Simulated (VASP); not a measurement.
All values below come from PBEsol GGA, VASP's PBE PAW potentials (set 64) (plane waves; VASP).

The input files of a VASP run:

### KPOINTS
```
Automatic mesh
0
Gamma
11 11 11
0 0 0
```

**INCAR**
```
# general
SYSTEM =HgSe
PREC   =Accurate
ENCUT  =500   # plane-wave cut-off (eV)
LREAL  =.FALSE.   # projection in real space or not
LASPH  =.TRUE.

# electronic loop
EDIFF  =1E-6
NELM   =100
ALGO   =Normal
LMAXMIX=6

# smearing
ISMEAR =1   # Methfessel-Paxton
SIGMA  =0.1

# functional
GGA    =PS   # PBEsol

# ions
IBRION =2   # conjugate gradients
NSW    =40
ISIF   =3   # ions, shape and volume
EDIFFG =-0.02   # ionic stop
PSTRESS=50   # kbar

# output
LWAVE  =.FALSE.
LCHARG =.FALSE.
```

### POSCAR
```
HgSe
1
    0.0000000000     2.9925166837     2.9925166837
    2.9925166837    -0.0000000000     2.9925166837
    2.9925166837     2.9925166837    -0.0000000000
Hg Se
1 1
Direct
  0.0000000000   0.0000000000   0.0000000000
  0.2500000000   0.2500000000   0.2500000000
```

POTCAR, in this order: Hg Se (PBE.64 set). Program: vasp_std.

### Question
What will the output report for the number of irreducible k-points (NKPTS), largest plane-wave count, number of space-group operations, FFT grid (NGX, NGY, NGZ)?

### Answer

| Item | Result |
|---|---|
| number of irreducible k-points (NKPTS) | 56 |
| largest plane-wave count | 1379 |
| number of space-group operations | 24 |
| FFT grid (NGX, NGY, NGZ) | 32 × 32 × 32 |

The compound is HgSe in the zinc blende structure. It was relaxed first under an external pressure of 5 GPa.
